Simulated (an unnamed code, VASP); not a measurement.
# ZrS2: VASP beside the unnamed code

One calculation is typed for both programs; each brings its own data sets. How far apart do they land? Of the first pair: The structure shown is the start of the unnamed-code relaxation below; VASP solves that cell, so the two are compared at the walk's first step.

Program: the unnamed code. Level of theory: plane waves, with VASP 6.6.1 beside it; PBE. Results are calculated unless marked as measured.

### 1. Starting point

The cell holds 3 atoms: 1 Zr and 2 S. Its edges and angles: a = 3.236 Å, b = 3.236 Å, c = 30.263 Å, α = 90.0°, β = 90.0°, γ = 120.0°. Vacuum lies along c. The height across the vacuum is the one that the program set for its solve, not the one typed.

### 2. The unnamed code: relaxation, PBE

The unnamed code runs on its default PAW (the set named soft_2) files.

The two programs are compared at the cell with which this relaxation starts, whose forces are those of its first step.

The input, input.yaml:

```yaml
crystal:
  lattice:
    - [3.2357, 0.0, 0.0]
    - [-1.61785, 2.802198399, 0.0]
    - [0.0, 0.0, 18.9085932453]
  atoms:
    - { symbol: Zr, position: [0.0, 0.0, 0.5] }
    - { symbol: S, position: [0.3333333333, 0.6666666667, 0.5854560286] }
    - { symbol: S, position: [0.3333333333, 0.6666666667, 0.4145439714] }
  periodic: [true, true, false]
kpoints:
  mp_grid: { grid: [9, 9, 1] }
hamiltonian:
  xc: pbe
scf:
  occupations: { method: fermi_dirac, width: 0.02 }
relax:
  f_tol: 0.01
  max_steps: 80
  cell: {}
```

Command:

```sh
$ dft run input.yaml --threads 4 --pin off --max-ram 14745MiB --backend cpu --events-out ev --progress --plain --runs-dir out
```

Numbers of over 12 decimals in the logs are rounded to 6 here.

The log of the run:

```text
Warning: crystal.periodic: the lattice vector that does not repeat stood 0.000° off the slab's normal, 18.909 Å along it as the deck builds it. The run solves the slab on a vector along the normal, 30.263 Å long, with every atom where it was (on the deck's vector they left 15.68 Å outside them, and the widest stretch free of ions among them is 1.62 Å). A fractional position that the run reports is one of the run's ce [...]
crystal.periodic: the lattice vector that does not repeat stood 0.000° off the slab's normal, 18.909 Å along it as the deck builds it. The run solves the slab on a vector along the normal, 30.263 Å long, with every atom where it was (on the deck's vector they left 15.68 Å outside them, and the widest stretch free of ions among them is 1.62 Å). A fractional position that the run reports is one of the run's cell, which [...]
Engine: dft, aarch64-unknown-linux-gnu
Pseudopotentials: kind: paw
Pseudopotential: Zr, paw, valence charge 12, recommended cutoff 420 eV (normal), Zr.paw
Pseudopotential: S, paw, valence charge 6, recommended cutoff 420 eV (normal), S.paw
Functional definition: PBE
  parameter kappa = 0.804
  parameter beta = 0.066725
  exchange = pbe_x(kappa = kappa, mu = beta*pi^2/3)
  correlation = pbe_c(beta = beta)
Crystal: 3 atoms, lattice volume = 274.401 Å³
Basis set: ecut = 420 eV, 5465 PW (Γ), exchange–correlation on 48×48×432 points (8 copies of the dense FFT grid, shifted against one another)
Bands: 16, of which v1, the nominal top of the filled ones, is band 12 counted from 1 (11 counted from 0)
Symmetry: 12 space group operations
Space group: P-6m2 (ITA 187), of the structure as read, at distance tolerance 6.5e-5 Å
k-points: 12 of 81 (time reversal used)
Non-local potential: Zr, projectors of the file, l = 0: 3, l = 1: 2, l = 2: 2, l = 3: 2
Non-local potential: S, projectors of the file, l = 0: 2, l = 1: 2, l = 2: 2
PAW form: soft (Blöchl's): semilocal exchange-correlation on the pseudo side does not see the compensation charge
PAW one-centre angular grid: Zr, 590 points (default); XC on 64 Gauss nodes
PAW one-centre angular grid: S, 110 points (default); XC on 64 Gauss nodes
Initial density: superposition of atomic densities (neutral atoms: chi_scale 0, normalization atom), corrected by the library's trained network
Initial wavefunctions: pseudopotential atomic-orbital guess
Functional: x = pbe(κ = 0.804, μ = 0.219515), c = pbe(β = 0.066725)
SCF iter   1: F=—  HF=-5991.175016 eV  |F-HF|=—  |Δ(HF+E_count)|=         —  Δρ=2.71e-3  dr2=2.75e-2  ethr=1.77e-3  ⟨swp⟩=14.3  Hψ=1981  notcnv=0
preconditioner: auto → none  [insulator: Δε(μ)=0.786 eV  Ē_g=8.480 eV  σ=0.020 eV  W_gap=1.00  n_scr=16 (ndim 8)  ℏωp=9.0 eV  f_vac=0.761  D(μ)=0.00/eV (n_scr^D=0)  ε∞_Penn≈2.1]
SCF iter   2: F=—  HF=-5991.174055 eV  |F-HF|=—  |Δ(HF+E_count)|=   9.62e-4  Δρ=1.53e-3  dr2=1.43e-2  ethr=1.15e-4  ⟨swp⟩=3.4  Hψ=556  notcnv=0
[...]
SCF iter   2: F=—  HF=-5992.076208 eV  |F-HF|=—  |Δ(HF+E_count)|=   1.55e-6  Δρ=6.61e-5  dr2=6.27e-5  ethr=1.22e-7  ⟨swp⟩=2.3  Hψ=290  notcnv=0
SCF iter   3: F=—  HF=-5992.076193 eV  |F-HF|=—  |Δ(HF+E_count)|=   1.49e-5  Δρ=1.16e-5  dr2=9.55e-7  ethr=1.22e-7  ⟨swp⟩=2.7  Hψ=305  notcnv=0
SCF iter   4: F=—  HF=-5992.076183 eV  |F-HF|=—  |Δ(HF+E_count)|=   1.05e-5  Δρ=4.25e-6  dr2=3.75e-8  ethr=3.98e-9  ⟨swp⟩=3.0  Hψ=353  notcnv=0
SCF iter   5: F=-5992.076183 eV  HF=-5992.076183 eV  |F-HF|=1.18e-9  |Δ(HF+E_count)|=   1.95e-8  Δρ=1.03e-6  dr2=2.00e-9  ethr=5.62e-11  ⟨swp⟩=7.0  Hψ=931  notcnv=0
SCF 5 converged in 5 iterations: F = -5992.076183 eV  dr2 = 2.00e-9
relax step   5: F+E_penalty+E_count = -5992.07618274 eV  Δ(F+E_penalty+E_count) = -3.949e-5 eV  max|allowed force component| = 1.109e-4 eV/Å  Δτ_max = 0.0005 Å  P = +0.010 N/m  Ω = 334.584 Å³  energy of the carried Pulay correction = -1.756e-3 eV  fix = [c, alpha, beta]  reactions: c +0.000 N/m  (5 SCF iters, dr2 threshold 1.35e-8 eV, accepted)
[...]
relax step   6: F+E_penalty+E_count = -5992.07998842 eV  Δ(F+E_penalty+E_count) = -3.806e-3 eV  max|allowed force component| = 1.682e-3 eV/Å  Δτ_max = 0.0000 Å  P = +0.061 N/m  Ω = 334.584 Å³  fix = [c, alpha, beta]  reactions: c +0.000 N/m  stress off target by 6.05e-2 N/m on what of the cell is left free  SCF on the basis re-selected at this cell (its energy is not comparable with the rows above)  (7 SCF iters)
[...]
relax step   7: F+E_penalty+E_count = -5992.08000515 eV  Δ(F+E_penalty+E_count) = -1.673e-5 eV  max|allowed force component| = 1.592e-4 eV/Å  Δτ_max = 0.0006 Å  P = +0.001 N/m  Ω = 334.940 Å³  energy of the carried Pulay correction = -6.867e-6 eV  fix = [c, alpha, beta]  reactions: c +0.000 N/m  (5 SCF iters, dr2 threshold 5.23e-9 eV, accepted)
[...]
relax step   8: F+E_penalty+E_count = -5992.08001151 eV  Δ(F+E_penalty+E_count) = -6.358e-6 eV  max|allowed force component| = 1.671e-4 eV/Å  Δτ_max = 0.0000 Å  P = +0.001 N/m  Ω = 334.940 Å³  fix = [c, alpha, beta]  reactions: c +0.000 N/m  stress off target by 8.24e-4 N/m on what of the cell is left free  SCF on the basis re-selected at this cell (its energy is not comparable with the rows above)  (5 SCF iters)
basis re-selected at this cell: Δ(F+E_penalty+E_count) = -6.358e-6 eV, ΔP = +0.000 N/m vs the last step (what re-selecting the basis moved, of the pressure what is left beyond the Pulay correction that the steps carried, after the strain that the cell walked since its last selection, with what the two solves' SCF thresholds leave and, on support functions, any second-order correction that the steps lacked; it is no m [...]
SCF converged after 5 iterations
Free energy (F): -5992.080012 eV
Harris-Foulkes:  -5992.080011 eV  (|F-HF|=3.33e-8)
Internal energy: -5992.080012 eV  (E = F + TS)
E sigma→0 (E₀):  -5992.080012 eV
Fermi energy:    -6.358305 eV
--- Per-component energies (eV) ---
  E_band       = -488.660719
  E_kinetic    = 545.968622
  E_local      = -29892.190213  (includes V_loc(G=0)·N_el)
  E_nonlocal   = 135.228031
  E_hartree    = 14588.977886
  E_xc         = -356.297510
  E_vxc        = -366.197005  (∫ρ·V_xc dr)
  E_paw        = -4153.980649  (= ΣΔE_a)
  E_vpaw       = -89.426271  (= ΣTr[D̂ρ^β])
  E_aug_tail   = 0.000027  (compensation charges beyond the density's cutoff)
  E_ewald      = 13140.213794
  E_smearing   = -0.000000  (= −TS)
  E_closure    = -0.000000  (closes the sum)
  Σ components = -5992.080012   (vs F -5992.080012, Δ=0.00e0)
--- Forces (eV/Å), atoms counted from 1 ---
  atom   1  Zr     0.00000000     0.00000000     0.00000000
  atom   2  S     -0.00000000     0.00000000    -0.00016713
  atom   3  S      0.00000000     0.00000000     0.00016713
  max |Σ_I F_I| component: 4.26e-16 eV/Å
--- 2D stress c σ (N/m, compression-positive) ---
        0.000824      -0.000000       0.000000
        0.000000       0.000824       0.000000
        0.000000       0.000000       0.000000
  P = ½ c Tr σ = 0.0008 N/m
--- Relaxed structure (6 steps of the walk, 6 accepted, 2 SCFs on fresh bases) ---
  F+E_penalty+E_count = -5992.08001151 eV   max|allowed force component| = 1.671e-4 eV/Å   (the final SCF, on the basis selected at the relaxed cell)
  cell:  # Å, volume = 334.9402 Å³
    - [3.574863, 0, 0]
    - [-1.787431, 3.095922, 0]
    - [0, 0, 30.263413]
  atoms:
    - { symbol: Zr, position: [0, -2.8783559898885975e-17, 0.312400] }
    - { symbol: S, position: [0.333333, 0.666667, 0.364345] }
    - { symbol: S, position: [0.333333, 0.666667, 0.260455] }
```

Wall time 12 s (4 threads of Arm Neoverse V1, shared host); peak memory 0.54 GiB.

### 3. VASP: single point, PBE, start cell, pair 1

The same cell, functional, mesh and smearing now go to VASP, with its own data sets.

Lines of VASP's logs that name or quote its potential files are left out.

The input, INCAR:

```
SYSTEM = ZrS2
PREC = Accurate
ENCUT = 400
EDIFF = 1E-06
NELM = 120
ISMEAR = -1
SIGMA = 0.02
LREAL = .FALSE.
ALGO = Normal
GGA = PE
NBANDS = 18
LASPH = .TRUE.
LORBIT = 11
LWAVE = .FALSE.
LCHARG = .FALSE.
ISIF = 2
LDIPOL = .TRUE.
IDIPOL = 3
DIPOL = 0.5 0.5 0.312
LVHAR = .TRUE.
GGA_COMPAT = .FALSE.
EFERMI = MIDGAP
NELMDL = -8
```

The input, POSCAR:

```
ZrS2
1.0
    3.2357000000      0.0000000000      0.0000000000
   -1.6178500000      2.8021980000      0.0000000000
    0.0000000000      0.0000000000     30.2634130000
Zr S
1 2
Direct
    0.0000000000      0.0000000000      0.3124002240
    0.3333333333      0.6666666667      0.3657931774
    0.3333333333      0.6666666667      0.2590072376
```

The input, KPOINTS:

```
Automatic mesh
0
Gamma
9 9 1
0 0 0
```

PAW data sets: Zr_sv and S (PBE family, release 64).

Command:

```sh
$ mpirun -np 1 vasp_std
```

The log of the run:

```text
[banner, memory and clock lines left out]
running    1 mpi-ranks, on    1 nodes
 distrk:  each k-point on    1 cores,    1 groups
 distr:  one band on    1 cores,    1 groups

 POSCAR found type information on POSCAR ZrS
 POSCAR found :  2 types and       3 ions
 LDA part: xc-table for (Slater+PW92), standard interpolation
 POSCAR, INCAR and KPOINTS ok, starting setup
 FFT: planning ... GRIDC
 FFT: planning ... GRID_SOFT
 FFT: planning ... GRID
 WAVECAR not read
 entering main loop
       N       E                     dE             d eps       ncg     rms          rms(c)
DAV:   1     0.157964017410E+03    0.15796E+03   -0.94197E+03   544   0.817E+02
DAV:   2    -0.371817352030E+01   -0.16168E+03   -0.15701E+03   604   0.215E+02
DAV:   3    -0.211653970809E+02   -0.17447E+02   -0.17407E+02   802   0.644E+01
DAV:   4    -0.215011881438E+02   -0.33579E+00   -0.33532E+00   638   0.921E+00
DAV:   5    -0.215176549111E+02   -0.16467E-01   -0.16462E-01   694   0.150E+00
DAV:   6    -0.215178908784E+02   -0.23597E-03   -0.23592E-03   604   0.230E-01
DAV:   7    -0.215179012037E+02   -0.10325E-04   -0.10325E-04   704   0.335E-02
DAV:   8    -0.215179013601E+02   -0.15636E-06   -0.15633E-06   592   0.560E-03    0.227E+01
DAV:   9    -0.200996421199E+02    0.14183E+01   -0.51338E+00   510   0.130E+01    0.111E+01
DAV:  10    -0.199938445575E+02    0.10580E+00   -0.13750E+00   546   0.594E+00    0.313E+00
DAV:  11    -0.199735733431E+02    0.20271E-01   -0.30459E-01   510   0.302E+00    0.147E+00
DAV:  12    -0.199680789278E+02    0.54944E-02   -0.23082E-02   650   0.986E-01    0.749E-01
DAV:  13    -0.199643095725E+02    0.37694E-02   -0.15639E-02   562   0.767E-01    0.160E-01
DAV:  14    -0.199640246029E+02    0.28497E-03   -0.15062E-03   578   0.280E-01    0.609E-02
[...]
DAV:  20    -0.199644761043E+02   -0.18420E-04   -0.14418E-06   538   0.979E-03    0.125E-02
DAV:  21    -0.199645143083E+02   -0.38204E-04   -0.30724E-06   472   0.923E-03    0.310E-03
DAV:  22    -0.199645278220E+02   -0.13514E-04   -0.41430E-07   466   0.391E-03    0.109E-03
DAV:  23    -0.199645467884E+02   -0.18966E-04   -0.99499E-07   426   0.354E-03    0.243E-03
DAV:  24    -0.199645517585E+02   -0.49701E-05   -0.13261E-07   480   0.140E-03    0.113E-03
DAV:  25    -0.199645555048E+02   -0.37463E-05   -0.90665E-08   444   0.148E-03    0.679E-04
DAV:  26    -0.199645572808E+02   -0.17760E-05   -0.26984E-08   404   0.645E-04    0.506E-04
DAV:  27    -0.199645577489E+02   -0.46807E-06   -0.35972E-09   324   0.277E-04
   1 F= -.19964558E+02 E0= -.19964558E+02  d E =-.155361E-08
```

[end of part 1 of 2]

[Lines on the potential files, build, host, timing and source positions are cut from VASP's logs without a mark.]

[Logs are printed without paths, hosts, clocks, repeated set-up lines and the standing remarks that a program may print on its own settings, such as how far it seeks lower states.]

[Hosts, paths, dates, database ids (printed as entryN), source tags and the programs' standing remarks are cut or masked in the printed files.]

[VASP runs that did not converge can be left out without a line of their own.]
